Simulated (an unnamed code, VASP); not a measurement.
## GaP: VASP beside the unnamed code

One calculation is typed for both programs; each brings its own data sets. How far apart do they land? The cell is generated by rule, not measured, and may not be a known phase. The structure shown is the start of the unnamed-code relaxation below; VASP solves that cell, so the two are compared at the walk's first step.

Main program and level: unnamed code; plane waves, with VASP 6.6.1 beside it; PBE.

**1. Starting point**

Symmetry: R3m, No. 160, trigonal system. Conventional cell: a = 3.974 Å, b = 3.974 Å, c = 9.410 Å, α = 90.00°, β = 90.00°, γ = 120.00°. Nearest to Ga lie 4 P at 2.35 to 2.42 Å. Nearest to P lie 4 Ga at 2.35 to 2.42 Å. Farther neighbours are not listed.

Coordinates:

```cif
data_structure
_symmetry_space_group_name_H-M 'P 1'
_symmetry_Int_Tables_number 1
_cell_length_a 3.9740
_cell_length_b 3.9740
_cell_length_c 9.4101
_cell_angle_alpha 90.000
_cell_angle_beta 90.000
_cell_angle_gamma 120.000
_cell_volume 128.70
loop_
_atom_site_label
_atom_site_type_symbol
_atom_site_fract_x
_atom_site_fract_y
_atom_site_fract_z
_atom_site_occupancy
Ga1 Ga 0.00000 0.00000 0.00000 1
Ga2 Ga 0.33333 0.66667 0.33333 1
Ga3 Ga 0.66667 0.33333 0.66667 1
P4 P 0.00000 0.00000 0.25000 1
P5 P 0.33333 0.66667 0.58333 1
P6 P 0.66667 0.33333 0.91667 1
```

**2. The unnamed code: relaxation, PBE**

The unnamed code runs on its default PAW (the set named soft_2) files.

The two programs are compared at the cell with which this relaxation starts, whose forces are those of its first step.

Contents of input.yaml:

```yaml
crystal:
  lattice:
    - [3.974, 0.0, 0.0]
    - [-1.987, 3.4415849546, 0.0]
    - [0.0, 0.0, 9.410129348]
  atoms:
    - { symbol: Ga, position: [0.0, 0.0, 0.0] }
    - { symbol: P, position: [0.0, 0.0, 0.25] }
    - { symbol: Ga, position: [0.3333333333, 0.6666666667, 0.3333333333] }
    - { symbol: P, position: [0.3333333333, 0.6666666667, 0.5833333333] }
    - { symbol: Ga, position: [0.6666666667, 0.3333333333, 0.6666666667] }
    - { symbol: P, position: [0.6666666667, 0.3333333333, 0.9166666667] }
kpoints:
  mp_grid: { grid: [8, 8, 4] }
scf:
  occupations: { method: fixed }
  max_iter: 120
hamiltonian:
  xc: pbe
output: {}
relax:
  f_tol: 0.01
  max_steps: 40
  cell: { fix: [a, b, angles] }
```

Launch:

```console
$ dft run input.yaml --threads 4 --pin off --max-ram 10240MiB --backend cpu --events-out ev --progress --plain --runs-dir out
```

Numbers of over 12 decimals in the logs are rounded to 6 here.

The log of the run:

```text
Engine: dft, x86_64-unknown-linux-gnu
Pseudopotentials: kind: paw
Pseudopotential: Ga, paw, valence charge 13, recommended cutoff 420 eV (normal), Ga.paw
Pseudopotential: P, paw, valence charge 5, recommended cutoff 420 eV (normal), P.paw
Functional definition: PBE
  parameter kappa = 0.804
  parameter beta = 0.066725
  exchange = pbe_x(kappa = kappa, mu = beta*pi^2/3)
  correlation = pbe_c(beta = beta)
Crystal: 6 atoms, lattice volume = 128.701 Å³
Basis set: ecut = 420 eV, 2527 PW (Γ), exchange–correlation on 54×54×128 points (8 copies of the dense FFT grid, shifted against one another)
Bands: 33, of which v1, the nominal top of the filled ones, is band 27 counted from 1 (26 counted from 0)
Symmetry: 18 space group operations
Space group: R3m (ITA 160), of the structure as read, at distance tolerance 5.0e-5 Å
k-points: 35 of 256 (time reversal used)
Non-local potential: Ga, projectors of the file, l = 0: 2, l = 1: 2, l = 2: 3, l = 3: 1
Non-local potential: P, projectors of the file, l = 0: 2, l = 1: 2, l = 2: 2
PAW form: soft (Blöchl's): semilocal exchange-correlation on the pseudo side does not see the compensation charge
PAW one-centre angular grid: Ga, 590 points (default); XC on 64 Gauss nodes
PAW one-centre angular grid: P, 110 points (default); XC on 64 Gauss nodes
Initial density: superposition of atomic densities (neutral atoms: chi_scale 0, normalization atom), corrected by the library's trained network
Initial wavefunctions: pseudopotential atomic-orbital guess
Functional: x = pbe(κ = 0.804, μ = 0.219515), c = pbe(β = 0.066725)
SCF iter   1: F=—  HF=-13618.610721 eV  |F-HF|=—  |Δ(HF+E_count)|=         —  Δρ=1.43e-3  dr2=4.37e-3  ethr=1.77e-3  ⟨swp⟩=5.3  Hψ=4332  notcnv=0  defer=108
preconditioner: auto → Resta (q_TF=auto, 2.361 Å⁻¹)  ε∞=4.1  [insulator: Δε(μ)=1.191 eV  Ē_g=13.716 eV  n_scr=36 (ndim 8)  ℏωp=24.1 eV  f_vac=0.020  ε∞_Penn≈4.1]
SCF iter   2: F=—  HF=-13618.605844 eV  |F-HF|=—  |Δ(HF+E_count)|=   4.88e-3  Δρ=9.79e-4  dr2=1.38e-3  ethr=8.08e-6  ⟨swp⟩=3.0  Hψ=2590  notcnv=0  defer=134
SCF iter   3: F=—  HF=-13618.605798 eV  |F-HF|=—  |Δ(HF+E_count)|=   4.54e-5  Δρ=4.23e-4  dr2=4.02e-4  ethr=2.56e-6  ⟨swp⟩=2.0  Hψ=2117  notcnv=0  defer=99
automatic band count: iteration 3 solves 32 bands in place of 33: the levels show a gap, and the empty bands left out lie too high to hold charge; the band table lists the bands solved (type scf.n_extra_bands for more)
SCF iter   4: F=—  HF=-13618.605950 eV  |F-HF|=—  |Δ(HF+E_count)|=   1.51e-4  Δρ=1.86e-4  dr2=4.43e-5  ethr=7.44e-7  ⟨swp⟩=2.0  Hψ=1574  notcnv=0  defer=97
SCF iter   5: F=—  HF=-13618.606009 eV  |F-HF|=—  |Δ(HF+E_count)|=   5.95e-5  Δρ=4.35e-5  dr2=3.21e-6  ethr=8.20e-8  ⟨swp⟩=2.0  Hψ=2040  notcnv=0  defer=79
SCF iter   6: F=—  HF=-13618.606016 eV  |F-HF|=—  |Δ(HF+E_count)|=   6.84e-6  Δρ=1.30e-5  dr2=1.19e-7  ethr=5.95e-9  ⟨swp⟩=2.1  Hψ=2044  notcnv=0  defer=91
SCF iter   7: F=-13618.606016 eV  HF=-13618.606016 eV  |F-HF|=2.45e-9  |Δ(HF+E_count)|=   1.52e-7  Δρ=9.77e-7  dr2=9.81e-10  ethr=1.85e-10  ⟨swp⟩=4.9  Hψ=4195  notcnv=0
SCF 1 converged in 7 iterations: F = -13618.606016 eV  dr2 = 9.81e-10
  greatest PAW one-centre occupation: 0.994 electrons in one spin orbital (limit 2), on the Ga atom at site 4 (counted from 0), in its partial waves of l = 2
relax step   1: F+E_penalty+E_count = -13618.60601620 eV  Δ(F+E_penalty+E_count) = +0.000e0 eV  max|allowed force component| = 2.614e-1 eV/Å  Δτ_max = 0.0000 Å  P = -1.848 GPa  Ω = 128.701 Å³  fix = [a, b, alpha, beta, gamma]  reactions: a -3.628, b -3.628 GPa  (7 SCF iters, dr2 threshold 1.00e-7 eV, accepted)
[...]
relax step   2: F+E_penalty+E_count = -13618.61561336 eV  Δ(F+E_penalty+E_count) = -9.597e-3 eV  max|allowed force component| = 1.061e-1 eV/Å  Δτ_max = 0.0068 Å  P = -2.071 GPa  Ω = 128.983 Å³  energy of the carried Pulay correction = -6.377e-5 eV  fix = [a, b, alpha, beta, gamma]  reactions: a -3.509, b -3.509 GPa  (5 SCF iters, dr2 threshold 6.00e-7 eV, accepted)
[...]
relax step   3: F+E_penalty+E_count = -13618.61779442 eV  Δ(F+E_penalty+E_count) = -2.181e-3 eV  max|allowed force component| = 9.158e-3 eV/Å  Δτ_max = 0.0037 Å  P = -2.319 GPa  Ω = 129.387 Å³  energy of the carried Pulay correction = -1.550e-4 eV  fix = [a, b, alpha, beta, gamma]  reactions: a -3.475, b -3.475 GPa  (5 SCF iters, dr2 threshold 6.00e-7 eV, accepted)
[...]
relax step   4: F+E_penalty+E_count = -13618.61794755 eV  Δ(F+E_penalty+E_count) = -1.531e-4 eV  max|allowed force component| = 9.133e-3 eV/Å  Δτ_max = 0.0000 Å  P = -2.319 GPa  Ω = 129.387 Å³  fix = [a, b, alpha, beta, gamma]  reactions: a -3.475, b -3.475 GPa  stress off target by 6.27e-3 GPa on what of the cell is left free  SCF on the basis re-selected at this cell (its energy is not comparable with the rows above)  (7 SCF iters)
basis re-selected at this cell: Δ(F+E_penalty+E_count) = -1.531e-4 eV, ΔP = +0.000 GPa vs the last step (what re-selecting the basis moved, of the pressure what is left beyond the Pulay correction that the steps carried, after the strain that the cell walked since its last selection, with what the two solves' SCF thresholds leave and, on support functions, any second-order correction that the steps lacked; it is no m [...]
SCF converged after 7 iterations
Free energy (F): -13618.617948 eV
Harris-Foulkes:  -13618.617948 eV  (|F-HF|=3.64e-12)
Internal energy: -13618.617948 eV  (E = F + TS)
E sigma→0 (E₀):  -13618.617948 eV
Fermi energy:    6.418761 eV
--- Per-component energies (eV) ---
  E_band       = -208.918818
  E_kinetic    = 553.191204
  E_local      = -6728.066977  (includes V_loc(G=0)·N_el)
  E_nonlocal   = 1376.440950
  E_hartree    = 3100.941585
  E_xc         = -389.404499
  E_vxc        = -353.198908  (∫ρ·V_xc dr)
  E_paw        = -7676.196592  (= ΣΔE_a)
  E_vpaw       = -1259.167934  (= ΣTr[D̂ρ^β])
  E_aug_tail   = -0.000314  (compensation charges beyond the density's cutoff)
  E_ewald      = -3855.523305
  E_smearing   = -0.000000  (= −TS)
  E_closure    = -0.000000  (closes the sum)
  Σ components = -13618.617948   (vs F -13618.617948, Δ=0.00e0)
--- Forces (eV/Å), atoms counted from 1 ---
  atom   1  Ga     0.00000000    -0.00000000    -0.00913260
  atom   2  P     -0.00000000     0.00000000     0.00913256
  atom   3  Ga     0.00000000    -0.00000000    -0.00913260
  atom   4  P     -0.00000000     0.00000000     0.00913256
  atom   5  Ga     0.00000000    -0.00000000    -0.00913260
  atom   6  P     -0.00000000     0.00000000     0.00913256
  max |Σ_I F_I| component: 1.19e-7 eV/Å
--- Stress (GPa, compression-positive) ---
       -3.474632      -0.000000      -0.000000
       -0.000000      -3.474632      -0.000000
        0.000000      -0.000000      -0.006273
  P = ⅓ Tr σ = -2.3185 GPa (-23.185 kbar)
--- Relaxed structure (3 steps of the walk, 3 accepted, 1 SCFs on fresh bases) ---
  F+E_penalty+E_count = -13618.61794755 eV   max|allowed force component| = 9.133e-3 eV/Å   (the final SCF, on the basis selected at the relaxed cell)
  cell:  # Å, volume = 129.3871 Å³
    - [3.974000, 0, 0]
    - [-1.987000, 3.441585, 0]
    - [0, 0, 9.460297]
  atoms:
    - { symbol: Ga, position: [-3.3892835283594864e-19, 0, -0.0011165] }
    - { symbol: P, position: [3.389283528359488e-19, 0, 0.251117] }
    - { symbol: Ga, position: [0.333333, 0.666667, 0.332217] }
    - { symbol: P, position: [0.333333, 0.666667, 0.584450] }
    - { symbol: Ga, position: [0.666667, 0.333333, 0.665550] }
    - { symbol: P, position: [0.666667, 0.333333, 0.917783] }
```

Elapsed: 7.6 s, on 4 threads of Intel Xeon Platinum 8375C at 2.90GHz (Ice Lake), shared host; peak memory 0.54 GiB.

**3. VASP: single point, PBE, start cell**

The same cell, functional and mesh now go to VASP, with its own data sets.

Lines of VASP's logs that name or quote its potential files are left out.

Contents of INCAR:

```
SYSTEM = GaP
PREC = Accurate
ENCUT = 400
EDIFF = 1E-06
NELM = 120
ISMEAR = 0
SIGMA = 0.01
LREAL = .FALSE.
ALGO = Normal
GGA = PE
NBANDS = 33
LORBIT = 11
LWAVE = .FALSE.
LCHARG = .FALSE.
ISIF = 2
LASPH = .TRUE.
GGA_COMPAT = .FALSE.
EFERMI = MIDGAP
KPAR = 2
```

Contents of POSCAR:

```
GaP
1.0
    3.9740000000      0.0000000000      0.0000000000
   -1.9870000000      3.4415850000      0.0000000000
    0.0000000000      0.0000000000      9.4101290000
Ga P
3 3
Direct
    0.0000000000      0.0000000000      0.0000000000
    0.3333333333      0.6666666667      0.3333333688
    0.6666666667      0.3333333333      0.6666667375
    0.0000000000      0.0000000000      0.2499999734
    0.3333333333      0.6666666667      0.5833333422
    0.6666666667      0.3333333333      0.9166667109
```

Contents of KPOINTS:

```
Automatic mesh
0
Gamma
8 8 4
0 0 0
```

Potentials, in the order of the species: Ga_d and P (PBE family, release 64).

Launch:

```console
$ mpirun -np 2 vasp_std
```

The log of the run:

```text
[banner, memory and clock lines left out]
running    2 mpi-ranks, on    1 nodes
 distrk:  each k-point on    1 cores,    2 groups
 distr:  one band on    1 cores,    1 groups

 POSCAR found type information on POSCAR GaP
 POSCAR found :  2 types and       6 ions
 LDA part: xc-table for (Slater+PW92), standard interpolation
 POSCAR, INCAR and KPOINTS ok, starting setup
 FFT: planning ... GRIDC
 FFT: planning ... GRID_SOFT
 FFT: planning ... GRID
 WAVECAR not read
 entering main loop
       N       E                     dE             d eps       ncg     rms          rms(c)
DAV:   1     0.371869410085E+03    0.37187E+03   -0.22643E+04  2398   0.205E+03
DAV:   2     0.226864133972E+02   -0.34918E+03   -0.34106E+03  2470   0.467E+02
DAV:   3    -0.259586680228E+02   -0.48645E+02   -0.47466E+02  2758   0.142E+02
DAV:   4    -0.280220947812E+02   -0.20634E+01   -0.20564E+01  2954   0.306E+01
DAV:   5    -0.280719823324E+02   -0.49888E-01   -0.49856E-01  3132   0.448E+00    0.698E+00
DAV:   6    -0.273625605731E+02    0.70942E+00   -0.16045E+00  3268   0.142E+01    0.429E+00
DAV:   7    -0.273069386764E+02    0.55622E-01   -0.68165E-01  2845   0.359E+00    0.161E+00
DAV:   8    -0.273076422741E+02   -0.70360E-03   -0.12331E-01  2993   0.391E+00    0.213E-01
DAV:   9    -0.273068913608E+02    0.75091E-03   -0.16224E-02  3194   0.194E+00    0.905E-02
DAV:  10    -0.273071531194E+02   -0.26176E-03   -0.16529E-03  2905   0.320E-01    0.451E-02
DAV:  11    -0.273074290945E+02   -0.27598E-03   -0.52050E-04  3151   0.108E-01    0.291E-02
DAV:  12    -0.273074285459E+02    0.54859E-06   -0.16839E-05  3015   0.289E-02    0.189E-02
DAV:  13    -0.273074269713E+02    0.15746E-05   -0.20008E-05  3179   0.403E-02    0.456E-03
DAV:  14    -0.273074273385E+02   -0.36720E-06   -0.22356E-06  2412   0.102E-02
   1 F= -.27307427E+02 E0= -.27307427E+02  d E =0.000000E+00
```

OUTCAR, selected parts (step 3):

```text
ion  position               nearest neighbor table
   1  0.000  0.000  0.000-   4 2.35   6 2.42   6 2.42   6 2.42
   2  0.333  0.667  0.333-   5 2.35   4 2.42   4 2.42   4 2.42
   3  0.667  0.333  0.667-   6 2.35   5 2.42   5 2.42   5 2.42
   4  0.000  0.000  0.250-   1 2.35   2 2.42   2 2.42   2 2.42
   5  0.333  0.667  0.583-   2 2.35   3 2.42   3 2.42   3 2.42
   6  0.667  0.333  0.917-   3 2.35   1 2.42   1 2.42   1 2.42

  LATTYP: Found a hexagonal cell.
 ALAT       =     3.9740000000
 C/A-ratio  =     2.3679237544

 Subroutine GETGRP returns: Found  6 space group operations
 (whereof  6 operations were pure point group operations)

The static configuration has the point symmetry C_3v.

 Found     35 irreducible k-points:

   k-points           NKPTS =     35   k-points in BZ     NKDIM =     35   number of bands    NBANDS=     33

   dimension x,y,z NGX =    28 NGY =   28 NGZ =   64
   dimension x,y,z NGXF=    56 NGYF=   56 NGZF=  128

   ENCUT  =  400.0 eV  29.40 Ry    5.42 a.u.   6.48  6.48 15.35*2*pi/ulx,y,z

   NELECT =      54.0000    total number of electrons

 k-points in reciprocal lattice and weights: Automatic mesh
   0.00000000  0.00000000  0.00000000       0.004
   0.12500000 -0.00000000  0.00000000       0.023
   0.25000000 -0.00000000  0.00000000       0.023
   0.37500000 -0.00000000  0.00000000       0.023
   0.50000000 -0.00000000  0.00000000       0.012
   0.12500000  0.12500000  0.00000000       0.023
   0.25000000  0.12500000  0.00000000       0.047
   0.37500000  0.12500000  0.00000000       0.047
   0.25000000  0.25000000  0.00000000       0.023
[...]
0.25000000  0.25000000  0.50000000       0.023
   0.37500000  0.25000000  0.50000000       0.023

 average (electrostatic) potential at core
       1 -65.9037       2 -65.9037       3 -65.9037       4 -83.9437       5 -83.9437
       6 -83.9437

 E-fermi :   4.7180

 k-point     1 :       0.0000    0.0000    0.0000
  band No.  band energies     occupation
    ...
     23       3.1165      2.00000
     24       3.1165      2.00000
     25       4.0517      2.00000
     26       4.0517      2.00000
     27       4.1196      2.00000
     28       5.3977      0.00000
     29       5.5589      0.00000
     30       5.5589      0.00000
     31       7.8267      0.00000
     32       7.8267      0.00000
    ...

 k-point     2 :       0.1250   -0.0000    0.0000
  band No.  band energies     occupation
    ...
     23       2.6149      2.00000
     24       2.6352      2.00000
     25       3.1894      2.00000
     26       3.7534      2.00000
     27       3.8851      2.00000
     28       6.3440      0.00000
     29       6.4252      0.00000
     30       6.4459      0.00000
     31       8.0406      0.00000
     32       8.2683      0.00000
    ...

 k-point     3 :       0.2500   -0.0000    0.0000
  band No.  band energies     occupation
    ...
     23       1.6436      2.00000
     24       2.0575      2.00000
     25       2.9229      2.00000
     26       3.2000      2.00000
     27       3.2608      2.00000
     28       6.3665      0.00000
     29       6.6729      0.00000
     30       7.0115      0.00000
     31       7.9830      0.00000
     32       8.5226      0.00000
    ...

  Total       -3.0576349     -3.0576350      1.2106152      0.0000000     -0.0000000      0.0000000
  in kB      -38.0639866    -38.0639876     15.0707467      0.0000000     -0.0000000      0.0000000
  external PRESSURE =     -20.3524092 kB  Pullay stress =       0.0000000 kB

  energy-cutoff  :      400.00
  volume of cell :      128.70
      direct lattice vectors                 reciprocal lattice vectors
     3.974000000  0.000000000  0.000000000     0.251635632  0.145281898  0.000000000
    -1.987000000  3.441585000  0.000000000     0.000000000  0.290563795  0.000000000
     0.000000000  0.000000000  9.410129000     0.000000000  0.000000000  0.106268469

 POSITION                                       TOTAL-FORCE (eV/Angst)
 -----------------------------------------------------------------------------------
      0.00000      0.00000      0.00000        -0.000000     -0.000000     -0.257243
     -0.00000      2.29439      3.13671         0.000000     -0.000000     -0.257243
      1.98700      1.14719      6.27342        -0.000000     -0.000000     -0.257243
      0.00000      0.00000      2.35253         0.000000      0.000000      0.257243
     -0.00000      2.29439      5.48924         0.000000      0.000000      0.257243
      1.98700      1.14719      8.62595         0.000000     -0.000000      0.257243
 -----------------------------------------------------------------------------------
    total drift:                               -0.000001     -0.000001      0.000182

  FREE ENERGIE OF THE ION-ELECTRON SYSTEM (eV)
  ---------------------------------------------------
  free  energy   TOTEN  =       -27.3074273385 eV

  energy  without entropy=      -27.3074273385  energy(sigma->0) =      -27.30742734

 total charge
# of ion       s       p       d       tot
------------------------------------------
    1        0.860   0.788  10.001  11.649
    2        0.860   0.788  10.001  11.649
    3        0.860   0.788  10.001  11.649
    4        1.025   1.488   0.000   2.514
    5        1.025   1.488   0.000   2.514
    6        1.025   1.488   0.000   2.514
--------------------------------------------------
tot          5.655   6.829  30.003  42.487

[... 3 further parts left out ...]
```

The gap is read on the k-mesh alone, so it is an upper bound where the band edges lie off the mesh.

**4. Comparison**

Known differences besides the potentials themselves: fixed occupations in the unnamed code, narrow Gaussian smearing in VASP; the cutoff is 420 eV in the unnamed code and 400 eV in VASP. Total energies have different zeros and are not compared.

Forces (eV/Å; atoms numbered as in POSCAR):

```
atom       unnamed x, y, z          VASP x, y, z
 Ga1  0.000, 0.000, -0.261  0.000, 0.000, -0.257
 Ga2  0.000, 0.000, -0.261  0.000, 0.000, -0.257
 Ga3  0.000, 0.000, -0.261  0.000, 0.000, -0.257
  P4   0.000, 0.000, 0.261   0.000, 0.000, 0.257
  P5   0.000, 0.000, 0.261   0.000, 0.000, 0.257
  P6   0.000, 0.000, 0.261   0.000, 0.000, 0.257
```

The forces differ by 2.4 meV/Å r.m.s., which is 1.6 % of the r.m.s. force of 0.149 eV/Å (both taken over all components).

**5. Summary of results**

- r.m.s. force difference (single point, PBE, start cell): 2.4 meV/Å

What this shows: The r.m.s. force difference is 2.4 meV/Å (single point, PBE, start cell), within the 12 meV/Å picked in this series as the mark of a large difference. How closely two codes agree says nothing of how well the functional describes the real material.

[Lines on the potential files, build, host, timing and source positions are cut from VASP's logs without a mark.]

[Logs are printed without paths, hosts, clocks, repeated set-up lines and the standing remarks that a program may print on its own settings, such as how far it seeks lower states.]

[Hosts, paths, dates, database ids (printed as entryN), source tags and the programs' standing remarks are cut or masked in the printed files.]

[VASP runs that did not converge can be left out without a line of their own.]
